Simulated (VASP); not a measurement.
## MgGeP2 (II-IV-V2 ordering on zincblende lattice): one LDA single-point calculation in two programs

```cif
data_structure
_symmetry_space_group_name_H-M 'P 1'
_symmetry_Int_Tables_number 1
_cell_length_a 6.9948
_cell_length_b 6.9948
_cell_length_c 6.9948
_cell_angle_alpha 32.989
_cell_angle_beta 32.989
_cell_angle_gamma 32.989
_cell_volume 90.29
loop_
_atom_site_label
_atom_site_type_symbol
_atom_site_fract_x
_atom_site_fract_y
_atom_site_fract_z
_atom_site_occupancy
Mg1 Mg 0.00547 0.00547 0.00547 1
Ge1 Ge 0.49182 0.49182 0.49182 1
P1 P 0.37952 0.37952 0.37952 1
P2 P 0.87319 0.87319 0.87319 1
```

The two codes use different PAW datasets and cutoffs. VASP's cell holds 26 valence electrons and the unnamed code's 34. LDA means the Perdew–Zunger form with relativistic exchange in VASP and the Perdew–Wang form in the unnamed code. The unnamed code's stress includes a Pulay correction; VASP's doesn't.

Cutoffs: 520 eV in VASP, 420 eV in the unnamed code. k meshes: 8×8×8 and 8×8×8.

```json
{"": "gap between bands v and c", "VASP": "-0.16 eV (bands overlap: a metal)", "unnamed code": "-0.16 eV (bands overlap: a metal)"}
{"": "least direct gap", "VASP": "0.00 eV", "unnamed code": "0.00 eV"}
{"": "pressure", "VASP": "-2.3 GPa", "unnamed code": "-2.0 GPa"}
{"": "largest force", "VASP": "0.06 eV/Å", "unnamed code": "0.06 eV/Å"}
```

Band v is the last that the valence electrons fill when counted band by band, and c is the next. Levels in eV from the top of v, the unnamed code:

```
point    v−1      v      c   c+1
    Γ  -0.94   0.00   0.00  2.33
    L  -2.95  -0.85   0.54  3.40
   B1  -2.35  -1.67   1.60  2.43
    B  -2.35  -1.67   1.60  2.43
    Z  -0.39  -0.16  -0.16  2.66
    X  -2.51  -1.67   1.59  2.82
    Q  -2.51  -1.67   1.59  2.82
    F  -1.48  -0.58  -0.16  1.08
```

VASP:

| point | v−1 | v | c | c+1 |
| --- | --- | --- | --- | --- |
| Γ | -0.94 | 0.00 | 0.00 | 2.33 |
| L | -2.95 | -0.85 | 0.54 | 3.41 |
| B1 | -2.35 | -1.68 | 1.61 | 2.43 |
| B | -2.35 | -1.68 | 1.61 | 2.43 |
| Z | -0.38 | -0.16 | -0.16 | 2.66 |
| X | -2.51 | -1.68 | 1.59 | 2.82 |
| Q | -2.51 | -1.68 | 1.59 | 2.82 |
| F | -1.48 | -0.58 | -0.15 | 1.08 |

Forces (eV/Å), VASP:

```tsv
atom	Fx	Fy	Fz
Mg	0.000	0.000	0.022
Ge	0.000	0.000	-0.021
P	0.000	0.000	-0.061
P	0.000	0.000	0.059
```

unnamed code:

| atom | Fx | Fy | Fz |
| --- | --- | --- | --- |
| Mg | 0.000 | 0.000 | 0.017 |
| Ge | 0.000 | 0.000 | -0.004 |
| P | 0.000 | 0.000 | -0.064 |
| P | 0.000 | 0.000 | 0.051 |

Time and hardware: the LDA single point behind this (4 atoms in its input) needed 7.8 min of wall time on one MPI rank of Intel Xeon Platinum 8488C. The command was `mpirun -np 1 vasp_std`. The host was shared with other jobs.
